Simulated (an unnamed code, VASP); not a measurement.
# InTe (In2Te2 bilayer, AB): VASP beside the unnamed code, part 2 of 2

One calculation is typed for both programs; each brings its own data sets. How far apart do they land? Of the first pair: The structure shown is the start of the unnamed-code relaxation below; VASP solves that cell, so the two are compared at the walk's first step.

VASP 6.6.1 and the unnamed code.

So far: The structure; the unnamed code: relaxation, PBE with D3(BJ).

## (3) VASP: single point, PBE with D3(BJ), start cell, pair 1

Level of this step: PBE with D3(BJ); plane waves and PAW (Te, In_d) (VASP).

The same cell, functional, mesh and smearing now go to VASP, with its own data sets.

Lines of VASP's logs that name or quote its potential files are left out.

Input file INCAR:

```
SYSTEM = InTe
PREC = Accurate
ENCUT = 400
EDIFF = 1E-06
NELM = 120
ISMEAR = -1
SIGMA = 0.05
LREAL = .FALSE.
ALGO = Normal
GGA = PE
IVDW = 12
NBANDS = 47
LORBIT = 11
LWAVE = .FALSE.
LCHARG = .FALSE.
ISIF = 2
LDIPOL = .TRUE.
IDIPOL = 3
DIPOL = 0.5 0.5 0.5
LVHAR = .TRUE.
LASPH = .TRUE.
GGA_COMPAT = .FALSE.
EFERMI = MIDGAP
NELMDL = -8
KPAR = 2
```

Input file POSCAR:

```
InTe
1.0
    4.4148000000      0.0000000000      0.0000000000
   -2.2074000000      3.8233290000      0.0000000000
    0.0000000000      0.0000000000     58.7986670000
Te In
4 4
Direct
    0.3333333333      0.6666666667      0.3818113768
    0.3333333333      0.6666666667      0.4719381308
    0.6666666667      0.3333333333      0.5280618692
    0.6666666667      0.3333333333      0.6181886232
    0.0000000000      0.0000000000      0.4027245550
    0.0000000000      0.0000000000      0.4510249697
    0.3333333333      0.6666666667      0.5489750303
    0.3333333333      0.6666666667      0.5972754450
```

Input file KPOINTS:

```
Automatic mesh
0
Gamma
12 12 1
0 0 0
```

The projector-augmented-wave data sets are Te and In_d (PBE family, release 64).

Command:

```sh
mpirun -np 2 vasp_std
```

Numbers of over 12 decimals in the logs are rounded to 6 here.

Log:

```text
[banner, memory and clock lines left out]
running    2 mpi-ranks, on    1 nodes
 distrk:  each k-point on    1 cores,    2 groups
 distr:  one band on    1 cores,    1 groups

 POSCAR found type information on POSCAR TeIn
 POSCAR found :  2 types and       8 ions
 LDA part: xc-table for (Slater+PW92), standard interpolation
|                                                                             |
|           W    W    AA    RRRRR   N    N  II  N    N   GGGG   !!!           |
|           W    W   A  A   R    R  NN   N  II  NN   N  G    G  !!!           |
|           W    W  A    A  R    R  N N  N  II  N N  N  G       !!!           |
|           W WW W  AAAAAA  RRRRR   N  N N  II  N  N N  G  GGG   !            |
|           WW  WW  A    A  R   R   N   NN  II  N   NN  G    G                |
|           W    W  A    A  R    R  N    N  II  N    N   GGGG   !!!           |
|                                                                             |
|     One of the lattice vectors is very long (>50 A), but AMIN is rather     |
|     large. This can spoil convergence since charge sloshing might occur     |
|     along the long lattice vector. If problems with convergence are         |
|     observed, try to decrease AMIN to a smaller value (e.g. 0.01).          |
|     Note: This warning only applies if the self-consistency cycle is        |
|     used.                                                                   |
|                                                                             |

 POSCAR, INCAR and KPOINTS ok, starting setup
 FFT: planning ... GRIDC
 FFT: planning ... GRID_SOFT
 FFT: planning ... GRID
 WAVECAR not read
 entering main loop
       N       E                     dE             d eps       ncg     rms          rms(c)
DAV:   1     0.539386468015E+03    0.53939E+03   -0.25733E+04  2282   0.100E+03
DAV:   2     0.275919823453E+02   -0.51179E+03   -0.50313E+03  2163   0.285E+02
DAV:   3    -0.231586141865E+02   -0.50751E+02   -0.50356E+02  2111   0.119E+02
DAV:   4    -0.256383720062E+02   -0.24798E+01   -0.24756E+01  2307   0.294E+01
DAV:   5    -0.257241667813E+02   -0.85795E-01   -0.85788E-01  2737   0.452E+00
DAV:   6    -0.257258119354E+02   -0.16452E-02   -0.16451E-02  2787   0.646E-01
DAV:   7    -0.257258585935E+02   -0.46658E-04   -0.46658E-04  2785   0.105E-01
DAV:   8    -0.257258605995E+02   -0.20061E-05   -0.20055E-05  2681   0.205E-02    0.107E+01
DAV:   9    -0.253573561256E+02    0.36850E+00   -0.66455E-01  2376   0.816E+00    0.692E+00
DAV:  10    -0.253355528091E+02    0.21803E-01   -0.71307E-01  2575   0.472E+00    0.141E+00
DAV:  11    -0.253197495258E+02    0.15803E-01   -0.78041E-02  2358   0.273E+00    0.106E+00
DAV:  12    -0.253201626565E+02   -0.41313E-03   -0.93334E-03  2216   0.587E-01    0.601E-01
DAV:  13    -0.253212424333E+02   -0.10798E-02   -0.21871E-03  2560   0.401E-01    0.144E-01
DAV:  14    -0.253215639594E+02   -0.32153E-03   -0.44711E-04  2277   0.142E-01    0.387E-02
[...]
DAV:  20    -0.253218632161E+02   -0.23887E-04   -0.87250E-07  1472   0.116E-02    0.186E-03
DAV:  21    -0.253218879643E+02   -0.24748E-04   -0.10246E-06  1452   0.778E-03    0.130E-03
DAV:  22    -0.253219017965E+02   -0.13832E-04   -0.58435E-07  1450   0.221E-03    0.746E-04
DAV:  23    -0.253219114897E+02   -0.96931E-05   -0.26348E-07  1315   0.230E-03    0.670E-04
DAV:  24    -0.253219163855E+02   -0.48958E-05   -0.15318E-07  1345   0.135E-03    0.693E-04
DAV:  25    -0.253219188106E+02   -0.24251E-05   -0.18982E-08  1250   0.184E-03    0.287E-04
DAV:  26    -0.253219208239E+02   -0.20133E-05   -0.22307E-08  1247   0.816E-04    0.159E-04
DAV:  27    -0.253219209723E+02   -0.14832E-06   -0.29539E-10  1180   0.626E-04
   1 F= -.27509401E+02 E0= -.27509183E+02  d E =-.436861E-03
```

From OUTCAR (step 3):

```text
ion  position               nearest neighbor table
   1  0.333  0.667  0.382-   5 2.83   5 2.83   5 2.83
   2  0.333  0.667  0.472-   6 2.83   6 2.83   6 2.83
   3  0.667  0.333  0.528-   7 2.83   7 2.83   7 2.83
   4  0.667  0.333  0.618-   8 2.83   8 2.83   8 2.83
   5  0.000  0.000  0.403-   1 2.83   1 2.83   1 2.83   6 2.84
   6  0.000  0.000  0.451-   2 2.83   2 2.83   2 2.83   5 2.84
   7  0.333  0.667  0.549-   3 2.83   3 2.83   3 2.83   8 2.84
   8  0.333  0.667  0.597-   4 2.83   4 2.83   4 2.83   7 2.84

  LATTYP: Found a hexagonal cell.
 ALAT       =     4.4148000000
 C/A-ratio  =    13.3185347015

 Subroutine GETGRP returns: Found  6 space group operations
 (whereof  6 operations were pure point group operations)

The static configuration has the point symmetry C_3v.

 Found     19 irreducible k-points:

   k-points           NKPTS =     19   k-points in BZ     NKDIM =     19   number of bands    NBANDS=     47

   dimension x,y,z NGX =    30 NGY =   30 NGZ =  384
   dimension x,y,z NGXF=    60 NGYF=   60 NGZF=  768

   ENCUT  =  400.0 eV  29.40 Ry    5.42 a.u.   7.20  7.20 95.89*2*pi/ulx,y,z

   NELECT =      76.0000    total number of electrons

 k-points in reciprocal lattice and weights: Automatic mesh
   0.00000000  0.00000000  0.00000000       0.007
   0.08333333  0.00000000  0.00000000       0.042
   0.16666667  0.00000000  0.00000000       0.042
   0.25000000  0.00000000  0.00000000       0.042
   0.33333333  0.00000000  0.00000000       0.042
   0.41666667  0.00000000  0.00000000       0.042
   0.50000000  0.00000000  0.00000000       0.021
   0.08333333  0.08333333  0.00000000       0.042
   0.16666667  0.08333333  0.00000000       0.083
[...]
0.33333333  0.25000000  0.00000000       0.083
   0.33333333  0.33333333  0.00000000       0.014

 dipolmoment           0.000000      0.000000     -0.001193 electrons x Angstroem

 average (electrostatic) potential at core
       1 -96.3463       2 -96.3920       3 -96.4104       4 -96.3607       5-103.4506
       6-103.4572       7-103.4797       8-103.4682

 E-fermi :  -1.8271

 k-point     1 :       0.0000    0.0000    0.0000
  band No.  band energies     occupation
    ...
     34      -3.2840      2.00000
     35      -3.2165      2.00000
     36      -3.2165      2.00000
     37      -2.8959      2.00000
     38      -2.1842      1.99842
     39      -1.6907      0.12265
     40      -1.0578      0.00000
     41      -0.7537      0.00000
     42      -0.6259      0.00000
     43       0.9156      0.00000
    ...

 k-point     2 :       0.0833    0.0000    0.0000
  band No.  band energies     occupation
    ...
     34      -3.4451      2.00000
     35      -3.3704      2.00000
     36      -3.2918      2.00000
     37      -2.6448      2.00000
     38      -2.0791      1.98712
     39      -1.2362      0.00001
     40      -0.8570      0.00000
     41      -0.4208      0.00000
     42      -0.3141      0.00000
     43       0.7624      0.00000
    ...

 k-point     3 :       0.1667    0.0000    0.0000
  band No.  band energies     occupation
    ...
     34      -3.6729      2.00000
     35      -3.5852      2.00000
     36      -3.4865      2.00000
     37      -2.5658      2.00000
     38      -2.1873      1.99851
     39      -0.6849      0.00000
     40      -0.5580      0.00000
     41      -0.1574      0.00000
     42      -0.1056      0.00000
     43       0.9096      0.00000
    ...

 Edisp (eV)   -2.18748

  Total       0.81109     0.81109     1.47134     0.00000     0.00000     0.00000
  in kB       1.30936     1.30936     2.37522     0.00000     0.00000     0.00000
  external pressure =        1.66 kB  Pullay stress =        0.00 kB

  energy-cutoff  :      400.00
  volume of cell :      992.48
      direct lattice vectors                 reciprocal lattice vectors
     4.414800000  0.000000000  0.000000000     0.226510827  0.130776085  0.000000000
    -2.207400000  3.823329000  0.000000000     0.000000000  0.261552171  0.000000000
     0.000000000  0.000000000 58.798667000     0.000000000  0.000000000  0.017007188

 POSITION                                       TOTAL-FORCE (eV/Angst)
 -----------------------------------------------------------------------------------
     -0.00000      2.54889     22.45000         0.000000      0.000000     -0.584518
     -0.00000      2.54889     27.74933         0.000000      0.000000      0.618357
      2.20740      1.27444     31.04933         0.000000      0.000000     -0.630522
      2.20740      1.27444     36.34867         0.000000     -0.000000      0.582654
      0.00000      0.00000     23.67967        -0.000000     -0.000000      0.765357
      0.00000      0.00000     26.51967        -0.000000     -0.000000     -0.729646
     -0.00000      2.54889     32.27900        -0.000000     -0.000000      0.740217
     -0.00000      2.54889     35.11900        -0.000000     -0.000000     -0.761898
 -----------------------------------------------------------------------------------
    total drift:                                0.000001      0.000001     -0.000192

  FREE ENERGIE OF THE ION-ELECTRON SYSTEM (eV)
  ---------------------------------------------------
  free  energy   TOTEN  =       -27.5094010123 eV

  energy  without entropy=      -27.5089641516  energy(sigma->0) =      -27.50918258

 vacuum level on the upper side and lower side of the slab         2.756         2.769

 total charge
# of ion       s       p       d       tot
------------------------------------------
    1        1.375   2.016   0.020   3.411
    2        1.378   2.009   0.022   3.410
    3        1.379   2.009   0.022   3.410
    4        1.375   2.016   0.020   3.411
    5        0.884   0.649   9.868  11.400
    6        0.885   0.651   9.867  11.403
    7        0.885   0.649   9.867  11.402
    8        0.884   0.649   9.868  11.400
--------------------------------------------------
tot          9.044  10.649  39.553  59.247

[... 3 further parts left out ...]
```

## (4) Differences

Known differences besides the potentials themselves: the unnamed code cuts the interaction across the vacuum, VASP repeats the sheet with a dipole correction (LDIPOL); the data sets hold 116 valence electrons in the unnamed code (on its default PAW (the set named soft_2) files) and 76 in VASP; the cutoff is 420 eV in the unnamed code and 400 eV in VASP. Total energies have different zeros and are not compared.

Forces (eV/Å; atoms numbered as in POSCAR):

| atom | unnamed code x, y, z | VASP x, y, z |
| --- | --- | --- |
| Te1 | 0.000, 0.000, -0.573 | 0.000, 0.000, -0.585 |
| Te2 | 0.000, 0.000, 0.605 | 0.000, 0.000, 0.618 |
| Te3 | 0.000, 0.000, -0.617 | 0.000, 0.000, -0.631 |
| Te4 | 0.000, 0.000, 0.571 | 0.000, 0.000, 0.583 |
| In5 | 0.000, 0.000, 0.755 | 0.000, 0.000, 0.765 |
| In6 | 0.000, 0.000, -0.718 | 0.000, 0.000, -0.730 |
| In7 | 0.000, 0.000, 0.728 | 0.000, 0.000, 0.740 |
| In8 | 0.000, 0.000, -0.752 | 0.000, 0.000, -0.762 |

The forces differ by 6.9 meV/Å r.m.s., which is 1.8 % of the r.m.s. force of 0.393 eV/Å (both taken over all components). Where the cell holds vacuum, a pressure given here is an average over it and none of the material.

## (5) the unnamed code: relaxation, PBE with D3(BJ)

This run makes the geometry at which the two programs are then compared.

The structure compared here is the end of the unnamed-code relaxation.

This is the run of step 2 again, met here at its other cell.

## (6) VASP: single point, PBE with D3(BJ), relaxed cell, pair 2

The same cell, functional, mesh and smearing now go to VASP, with its own data sets.

INCAR is that of step 3.

Input file POSCAR:

```
InTe
1.0
    4.3179622814      0.0000000000      0.0000000000
   -2.1589811407      3.7394650282      0.0000000000
    0.0000000000      0.0000000000     58.7986670043
Te In
4 4
Direct
    0.3333333333      0.6666666667      0.3783617996
    0.3333333333      0.6666666667      0.4734155827
    0.6666666667      0.3333333333      0.5265187224
    0.6666666667      0.3333333333      0.6216623995
    0.0000000000      0.0000000000      0.4022092966
    0.0000000000      0.0000000000      0.4496343090
    0.3333333333      0.6666666667      0.5503838985
    0.3333333333      0.6666666667      0.5978139916
```

KPOINTS is that of step 3.

Command:

```sh
mpirun -np 2 vasp_std
```

Log:

```text
[banner, memory and clock lines left out]
running    2 mpi-ranks, on    1 nodes
[...]
LDA part: xc-table for (Slater+PW92), standard interpolation
 [... a notice as in an earlier step ...]

 POSCAR, INCAR and KPOINTS ok, starting setup
[...]
entering main loop
       N       E                     dE             d eps       ncg     rms          rms(c)
DAV:   1     0.537065418263E+03    0.53707E+03   -0.25945E+04  2266   0.101E+03
DAV:   2     0.265073621809E+02   -0.51056E+03   -0.50164E+03  2165   0.287E+02
DAV:   3    -0.233258346777E+02   -0.49833E+02   -0.49428E+02  2116   0.119E+02
DAV:   4    -0.257471405630E+02   -0.24213E+01   -0.24173E+01  2287   0.293E+01
[...]
DAV:  28    -0.254563060439E+02   -0.11603E-05   -0.40171E-09  1229   0.678E-04    0.165E-04
DAV:  29    -0.254563071776E+02   -0.11337E-05   -0.64344E-09  1276   0.421E-04    0.108E-04
DAV:  30    -0.254563074349E+02   -0.25734E-06   -0.17805E-09  1236   0.391E-04
   1 F= -.27716616E+02 E0= -.27716613E+02  d E =-.541322E-05
```

Hardware: 2 MPI ranks of Intel Xeon 6975P-C (Granite Rapids), shared host.

From OUTCAR (step 6):

```text
 Edisp (eV)   -2.26031

  Total      -0.05075    -0.05075     0.02211     0.00000     0.00000     0.00000
  in kB      -0.08564    -0.08564     0.03731     0.00000     0.00000     0.00000
  external pressure =       -0.04 kB  Pullay stress =        0.00 kB

 POSITION                                       TOTAL-FORCE (eV/Angst)
 -----------------------------------------------------------------------------------
     -0.00000      2.49298     22.24717        -0.000000      0.000000     -0.013551
     -0.00000      2.49298     27.83621         0.000000     -0.000000      0.014816
      2.15898      1.24649     30.95860         0.000000      0.000000     -0.014459
      2.15898      1.24649     36.55292        -0.000000     -0.000000      0.013517
      0.00000      0.00000     23.64937         0.000000     -0.000000      0.010268
      0.00000      0.00000     26.43790         0.000000      0.000000     -0.011674
     -0.00000      2.49298     32.36184         0.000000      0.000000      0.010225
     -0.00000      2.49298     35.15067        -0.000000      0.000000     -0.009141
 -----------------------------------------------------------------------------------
    total drift:                               -0.000001     -0.000000      0.000119

  FREE ENERGIE OF THE ION-ELECTRON SYSTEM (eV)
  ---------------------------------------------------
  free  energy   TOTEN  =       -27.7166158722 eV

  energy  without entropy=      -27.7166104589  energy(sigma->0) =      -27.71661317

[... 1 part as in an earlier step ...]

[... 2 further parts left out ...]
[key lines of the parts left out:]
E-fermi :  -1.6380
```

## (7) Differences

What differs besides the data sets and the points named for the pairs above, as far as they apply: the data sets hold 116 valence electrons in the unnamed code (on its default PAW (the set named soft_2) files) and 76 in VASP. Total energies have different zeros and are not compared.

Both answers:

| quantity | unnamed code | VASP | difference |
| --- | --- | --- | --- |
| gap on the k mesh (eV) | 0.981 | 0.956 | +0.025 |

The largest component of a force difference here is 14 meV/Å. A gap on the mesh is an upper bound, since the band edges may lie between its points. Where the cell holds vacuum, a pressure given here is an average over it and none of the material.

## (8) Summary of results

```yaml
r_m_s_force_difference_single_point_pbe_with_d3_bj_start_cell_pair_1: 1.8 % of the r.m.s. force
difference_in_gap_on_the_k_mesh_single_point_pbe_with_d3_bj_relaxed_cell_pair_2: 0.025 eV
r_m_s_force_difference_single_point_pbe_with_d3_bj_relaxed_cell_pair_2: 7.6 meV/Å
```

**Reading.** The r.m.s. force difference is 7.6 meV/Å (single point, PBE with D3(BJ), relaxed cell, pair 2), within the 12 meV/Å picked in this series as the mark of a large difference. The data sets hold unlike numbers of valence electrons (116 in the unnamed code and 76 in VASP), so part of the differences may come from the potentials. How closely two codes agree says nothing of how well the functional describes the real material.

[Lines on the potential files, build, host, timing and source positions are cut from VASP's logs without a mark.]

[Logs are printed without paths, hosts, clocks, repeated set-up lines and the standing remarks that a program may print on its own settings, such as how far it seeks lower states.]

[Hosts, paths, dates, database ids (printed as entryN), source tags and the programs' standing remarks are cut or masked in the printed files.]

[VASP runs that did not converge can be left out without a line of their own.]
